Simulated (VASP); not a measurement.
# LiCu4Cl in VASP: single point with PBE+D3(BJ)

Aim: the single point of LiCu4Cl with PBE+D3(BJ).

Everything below comes from runs of VASP 6.6.1. Logs are shortened: lines on timing, memory, paths and dates and some standing lists are left out, and cuts for length are marked.

## 1. The cell of the first run

The cell holds a slab with vacuum, 12 atoms: a = 3.635 Å, b = 3.635 Å, c = 27.585 Å, α = 90.00°, β = 90.00°, γ = 90.00°.

## 2. Single point, PBE+D3(BJ)

POSCAR reads:

```
LiCu4Cl
1.0
    3.6345288600      0.0000000000      0.0000000000
    0.0000000000      3.6345288600      0.0000000000
    0.0000000000      0.0000000000     27.5850000000
Cu Cl Li
8 2 2
Direct
    0.0000000000      0.5000000000      0.3081384811
    0.5000000000      0.0000000000      0.3081384811
    0.0000000000      0.0000000000      0.3735725938
    0.5000000000      0.5000000000      0.3735725938
    0.0000000000      0.5000000000      0.4374575372
    0.5000000000      0.0000000000      0.4374575372
    0.0000000000      0.0000000000      0.4974847930
    0.5000000000      0.5000000000      0.5019697981
    0.5000000000      0.5000000000      0.5968116380
    0.0000000000      0.0000000000      0.6904141468
    0.0000000000      0.0000000000      0.6002739043
    0.5000000000      0.5000000000      0.6834634941
```

INCAR.step1 reads:

```
SYSTEM = LiCu4Cl
  ALGO = Normal
  DIPOL = 0.5 0.5 0.484
  EDIFF = 1E-6
  ENCUT = 520
  GGA = PE
  IDIPOL = 3
  ISIF = 2
  ISMEAR = -1
  IVDW = 12
  KPAR = 4
  LASPH = .TRUE.
  LCHARG = .TRUE.
  LDIPOL = .TRUE.
  LMAXMIX = 4
  LREAL = .FALSE.
  LWAVE = .FALSE.
  NBANDS = 66
  NELM = 80
  PREC = Accurate
  SIGMA = 0.05
```

KPOINTS.step1 reads:

```
k-points
0
G
  16 16 1
  0 0 0
```

INCAR.step2 reads:

```
SYSTEM = LiCu4Cl
  ALGO = Normal
  DIPOL = 0.5 0.5 0.484
  EDIFF = 1E-6
  ENCUT = 520
  GGA = PE
  ICHARG = 11
  IDIPOL = 3
  ISIF = 2
  ISMEAR = -5
  IVDW = 12
  KPAR = 4
  LASPH = .TRUE.
  LCHARG = .FALSE.
  LDIPOL = .TRUE.
  LMAXMIX = 4
  LORBIT = 11
  LREAL = .FALSE.
  LWAVE = .FALSE.
  NBANDS = 66
  NEDOS = 2001
  NELM = 80
  PREC = Accurate
  SIGMA = 0.05
```

KPOINTS.step2 reads:

```
k-points
0
G
  24 24 1
  0 0 0
```

Potentials or basis: VASP PAW PBE potentials, release 64 (Cu, Cl, Li_sv).

Command:

```console
cat potpaw_PBE.64/Cu/POTCAR potpaw_PBE.64/Cl/POTCAR potpaw_PBE.64/Li_sv/POTCAR > POTCAR
cp INCAR.step1 INCAR
cp KPOINTS.step1 KPOINTS
mpirun -np 4 vasp_std > vasp.out
cp INCAR.step2 INCAR
cp KPOINTS.step2 KPOINTS
mpirun -np 4 vasp_std > vasp.out
```

OUTCAR:

```text
SYSTEM = LiCu4Cl
   EDIFF = 1E-6
   ENCUT = 520
   GGA = PE
   ICHARG = 11
   ISIF = 2
   ISMEAR = -5
   IVDW = 12
   LASPH = .TRUE.
   LORBIT = 11
   LREAL = .FALSE.
   NELM = 80
   PREC = Accurate
 IVDW          = 12

 ion  position               nearest neighbor table
   1  0.000  0.500  0.308-   3 2.56   4 2.56   3 2.56   4 2.56   2 2.57   2 2.57   2 2.57   2 2.57

   2  0.500  0.000  0.308-   3 2.56   4 2.56   4 2.56   3 2.56   1 2.57   1 2.57   1 2.57   1 2.57

   3  0.000  0.000  0.374-   5 2.53   6 2.53   5 2.53   6 2.53   1 2.56   1 2.56   2 2.56   2 2.56
                             4 2.57   4 2.57   4 2.57   4 2.57
   4  0.500  0.500  0.374-   5 2.53   6 2.53   6 2.53   5 2.53   2 2.56   1 2.56   1 2.56   2 2.56
                             3 2.57   3 2.57   3 2.57   3 2.57
   5  0.000  0.500  0.437-   7 2.46   7 2.46   3 2.53   3 2.53   4 2.53   4 2.53   8 2.54   8 2.54
                             6 2.57   6 2.57   6 2.57   6 2.57
   6  0.500  0.000  0.437-   7 2.46   7 2.46   3 2.53   4 2.53   3 2.53   4 2.53   8 2.54   8 2.54
                             5 2.57   5 2.57   5 2.57   5 2.57
   7  0.000  0.000  0.497-   5 2.46   6 2.46   5 2.46   6 2.46   8 2.57   8 2.57   8 2.57   8 2.57

   8  0.500  0.500  0.502-   5 2.54   6 2.54   6 2.54   5 2.54   7 2.57   7 2.57   7 2.57   7 2.57
                             9 2.62
   9  0.500  0.500  0.597-  12 2.39  11 2.57  11 2.57  11 2.57  11 2.57   8 2.62
  10  0.000  0.000  0.690-  11 2.49  12 2.58  12 2.58  12 2.58  12 2.58
  11  0.000  0.000  0.600-  10 2.49   9 2.57   9 2.57   9 2.57   9 2.57
  12  0.500  0.500  0.683-   9 2.39  10 2.58  10 2.58  10 2.58  10 2.58

  LATTYP: Found a simple tetragonal cell.
 ALAT       =     3.6345288600
 C/A-ratio  =     7.5897044879

  Lattice vectors:

 A1 = (   3.6345288600,   0.0000000000,   0.0000000000)
 A2 = (   0.0000000000,   3.6345288600,   0.0000000000)
 A3 = (   0.0000000000,   0.0000000000,  27.5850000000)

Analysis of symmetry for initial positions (statically):
=====================================================================
 Subroutine PRICEL returns:
 Original cell was already a primitive cell.

 Routine SETGRP: Setting up the symmetry group for a
 simple tetragonal supercell.

 Subroutine GETGRP returns: Found  8 space group operations
 (whereof  8 operations were pure point group operations)
 out of a pool of 16 trial point group operations.

The static configuration has the point symmetry C_4v.

Analysis of symmetry for dynamics (positions and initial velocities):
=====================================================================
 Subroutine PRICEL returns:
 Original cell was already a primitive cell.

 Routine SETGRP: Setting up the symmetry group for a
 simple tetragonal supercell.

 Subroutine GETGRP returns: Found  8 space group operations
 (whereof  8 operations were pure point group operations)
 out of a pool of 16 trial point group operations.

The dynamic configuration has the point symmetry C_4v.

 Subroutine INISYM returns: Found  8 space group operations
 (whereof  8 operations are pure point group operations),
 and found     1 'primitive' translations

----------------------------------------------------------------------------------------

                                     Primitive cell

  volume of cell :     364.3923

  direct lattice vectors                    reciprocal lattice vectors
     3.634528860  0.000000000  0.000000000     0.275138825  0.000000000  0.000000000
     0.000000000  3.634528860  0.000000000     0.000000000  0.275138825  0.000000000
     0.000000000  0.000000000 27.585000000     0.000000000  0.000000000  0.036251586

  length of vectors
     3.634528860  3.634528860 27.585000000     0.275138825  0.275138825  0.036251586

  position of ions in fractional coordinates (direct lattice)
     0.000000000  0.500000000  0.308138481
     0.500000000  0.000000000  0.308138481
     0.000000000  0.000000000  0.373572594
     0.500000000  0.500000000  0.373572594
     0.000000000  0.500000000  0.437457537
     0.500000000  0.000000000  0.437457537
     0.000000000  0.000000000  0.497484793
     0.500000000  0.500000000  0.501969798
     0.500000000  0.500000000  0.596811638
     0.000000000  0.000000000  0.690414147
[... 72 lines left out ...]
 [... further k-points ...]
   k-points           NKPTS =     91   k-points in BZ     NKDIM =     91   number of bands    NBANDS=     66
   number of dos      NEDOS =   2001   number of ions     NIONS =     12
   total plane-waves  NPLWV = 164640
   dimension x,y,z NGX =    28 NGY =   28 NGZ =  210
   dimension x,y,z NGXF=    56 NGYF=   56 NGZF=  420
   ions per type =               8   2   2
   NGX,Y,Z   is equivalent  to a cutoff of  12.81, 12.81, 12.66 a.u.
   NGXF,Y,Z  is equivalent  to a cutoff of  25.61, 25.61, 25.31 a.u.
 SYSTEM =  LiCu4Cl
   PREC   = accura    normal or accurate (medium, high low for compatibility)
   ISTART =      0    job   : 0-new  1-cont  2-samecut
   ICHARG =     11    charge: 1-file 2-atom 10-const
   ISPIN  =      1    spin polarized calculation?
   LNONCOLLINEAR =      F non collinear calculations
   LSORBIT =      F    spin-orbit coupling
   LASPH  =      T    aspherical Exc in radial PAW
   ENCUT  =  520.0 eV  38.22 Ry    6.18 a.u.   6.76  6.76 51.29*2*pi/ulx,y,z
   NELM   =     80;   NELMIN=  2; NELMDL=  0     # of ELM steps
   EDIFF  = 0.1E-05   stopping-criterion for ELM
   LREAL  =      F    real-space projection
   EDIFFG = 0.1E-04   stopping-criterion for IOM
   NSW    =      0    number of steps for IOM
   IBRION =     -1    ionic relax: 0-MD 1-quasi-New 2-CG
   NFREE  =      0    steps in history (QN), initial steepest desc. (CG)
   ISIF   =      2    stress and relaxation
   ISYM   =      2    0-nonsym 1-usesym 2-fastsym
   POTIM  = 0.5000    time-step for ionic-motion
   TEBEG  =    0.0;   TEEND  =   0.0 temperature during run
   PSTRESS=    0.0 pullay stress
   NELECT =     108.0000    total number of electrons
   NUPDOWN=      -1.0000    fix difference up-down
   EMIN   =  10.00;   EMAX   =-10.00  energy-range for DOS
   EFERMI =   0.00;   METHOD = LEGACY
   ISMEAR =    -5;   SIGMA  =   0.05  broadening in eV -4-tet -1-fermi 0-gaus
   EFERMI_NEDOS =   21; number of points for ismear=-14 and -15
   IALGO  =     38    algorithm
   IMIX   =      4    mixing-type and parameters
     AMIX     =   0.40;   BMIX     =  1.00
     AMIX_MAG =   1.60;   BMIX_MAG =  1.00
  volume/ion in A,a.u.               =      30.37       204.92
  Fermi-wavevector in a.u.,A,eV,Ry     =   1.091507  2.062648 16.209798  1.191387
  Thomas-Fermi vector in A             =   2.227753
   LORBIT       =     11    0 simple, 1 ext, 2 COOP (PROOUT), +10 PAW based schemes
   GGA     = PE    functional components
   LHFCALC =     F    Hartree Fock is set to
   AEXX    =    0.0000 exact exchange contribution
   IVDW    =    12    specifies the selected vdW correction
   LEPSILON=     F    determine dielectric tensor
   LRPA    =     F    only Hartree local field effects (RPA)
 non-spin polarized calculation
 Fermi weights with tetrahedron method with Bloechl corrections
  energy-cutoff  :      520.00
  volume of cell :      364.39
 maximum number of plane-waves:      9884
 NGX is ok and might be reduce to    28

 number of electron     107.9999966 magnetization

 dipolmoment           0.000000      0.000000     -0.070169 electrons x Angstroem

 Free energy of the ion-electron system (eV)
  ---------------------------------------------------
  ext. energy  EPLUGINS =         0.00000000
  ---------------------------------------------------
  free energy    TOTEN  =       -41.95373063 eV

  energy without entropy =      -41.95373063  energy(sigma->0) =      -41.95373063

 E-fermi :   0.5776     XC(G=0):  -5.5530

 val. band max:        0.5760667129   @ k =   0.4583   0.1250   0.0000
 cond. band min:       0.4964631675   @ k =   0.5000   0.5000   0.0000
 fundamental gap:     -0.0796035454
 Fermi energy:         0.5776304629

 k-point     1 :       0.0000    0.0000    0.0000
  band No.  band energies     occupation
      1     -46.6401      2.00000
      2     -46.5904      2.00000
      3     -16.2620      2.00000
      4     -15.6872      2.00000
      5      -8.2967      2.00000
      6      -6.6567      2.00000
[... 1645 lines left out ...]
     65       6.4492      0.00000
     66       6.7863      0.00000

 [... further k-points ...]

------------------------ aborting loop because EDIFF is reached ----------------------------------------

 vacuum level on the upper side and lower side of the slab       (xc-potential included)        -0.480         0.422

 Edisp (eV)   -4.33881

 E8    (eV) :    -1.8706

  FORCE on cell =-STRESS in cart. coord.  units (eV):
  Direction    XX          YY          ZZ          XY          YZ          ZX
  --------------------------------------------------------------------------------------
  -------------------------------------------------------------------------------------
  Total      -6.14281    -6.14281    -1.00867     0.00000     0.00000     0.00000
  in kB     -27.00899   -27.00899    -4.43496     0.00000     0.00000     0.00000
  external pressure =      -19.48 kB  Pullay stress =        0.00 kB

 VOLUME and BASIS-vectors are now :
 -----------------------------------------------------------------------------
  energy-cutoff  :      520.00
  volume of cell :      364.39
      direct lattice vectors                 reciprocal lattice vectors
     3.634528860  0.000000000  0.000000000     0.275138825  0.000000000  0.000000000
     0.000000000  3.634528860  0.000000000     0.000000000  0.275138825  0.000000000
     0.000000000  0.000000000 27.585000000     0.000000000  0.000000000  0.036251586

 POSITION                                       TOTAL-FORCE (eV/Angst)
 -----------------------------------------------------------------------------------
      0.00000      1.81726      8.50000        -0.000000     -0.000000      0.300214
      1.81726      0.00000      8.50000        -0.000000      0.000000      0.300214
      0.00000      0.00000     10.30500        -0.000000      0.000000     -0.362041
      1.81726      1.81726     10.30500         0.000000      0.000000     -0.324205
      0.00000      1.81726     12.06727        -0.000000      0.000000     -0.000861
      1.81726      0.00000     12.06727        -0.000000     -0.000000     -0.000861
      0.00000      0.00000     13.72312        -0.000000      0.000000      0.027605
      1.81726      1.81726     13.84684        -0.000000      0.000000      0.054585
      1.81726      1.81726     16.46305        -0.000000      0.000000      0.010586
      0.00000      0.00000     19.04507        -0.000000     -0.000000      0.003031
      0.00000      0.00000     16.55856        -0.000000      0.000000     -0.011581
      1.81726      1.81726     18.85334        -0.000000      0.000000      0.003313
 -----------------------------------------------------------------------------------
    total drift:                                0.000000      0.000000      0.006731

  FREE ENERGIE OF THE ION-ELECTRON SYSTEM (eV)
  ---------------------------------------------------
  free  energy   TOTEN  =       -46.2925372676 eV

  energy  without entropy=      -46.2925372676  energy(sigma->0) =      -46.29253727

 vacuum level on the upper side and lower side of the slab         4.026         4.946

 total charge

# of ion       s       p       d       tot
------------------------------------------
    1        0.440   0.249   9.211   9.900
    2        0.440   0.249   9.211   9.900
    3        0.445   0.379   9.175   9.999
    4        0.442   0.380   9.174   9.996
    5        0.451   0.401   9.177  10.029
    6        0.451   0.401   9.177  10.029
    7        0.477   0.293   9.214   9.983
    8        0.423   0.286   9.207   9.915
    9        1.594   3.567   0.000   5.161
   10        1.589   3.577   0.000   5.166
   11        2.006   0.035   0.000   2.041
   12        2.006   0.034   0.000   2.040
--------------------------------------------------
tot         10.764   9.850  73.546  94.161
```

Run time: 14 min. Hardware: 4 MPI ranks of Intel Xeon 6975P-C (Granite Rapids), shared host; peak memory 1.5 GiB.

What came out:

```yaml
Valence_electrons_inside_the_program's_atomic_spheres: Cu 9.90, 10.00, 10.03, 9.98, 9.91 (each value once); Cl 5.16, 5.17; Li 2.04
Dispersion_energy_per_atom: -0.362 eV
```

Levels at points of the mesh, in eV from the Fermi level:
| k point | band 50 | band 51 | band 52 | band 53 | band 54 | band 55 | band 56 | band 57 | band 58 | band 59 |
| --- | --- | --- | --- | --- | --- | --- | --- | --- | --- | --- |
| (0.00, 0.00, 0.00) | -1.54 | -1.51 | -1.33 | -1.14 | -0.11 | 1.47 | 2.26 | 2.26 | 2.46 | 3.84 |
| (0.50, 0.00, 0.00) | -1.76 | -1.59 | -1.54 | -1.22 | -1.11 | 0.15 | 0.50 | 2.44 | 3.01 | 3.88 |
| (0.50, 0.50, 0.00) | -1.57 | -0.57 | -0.40 | -0.40 | -0.38 | -0.24 | -0.24 | -0.08 | -0.08 | 1.98 |

Caveat: the cutoff is under 1.25 times the usual one of these potentials, so pressure, stress and relaxed cells hold a basis-set (Pulay) error; tetrahedron occupations give inexact forces and stress in metals.
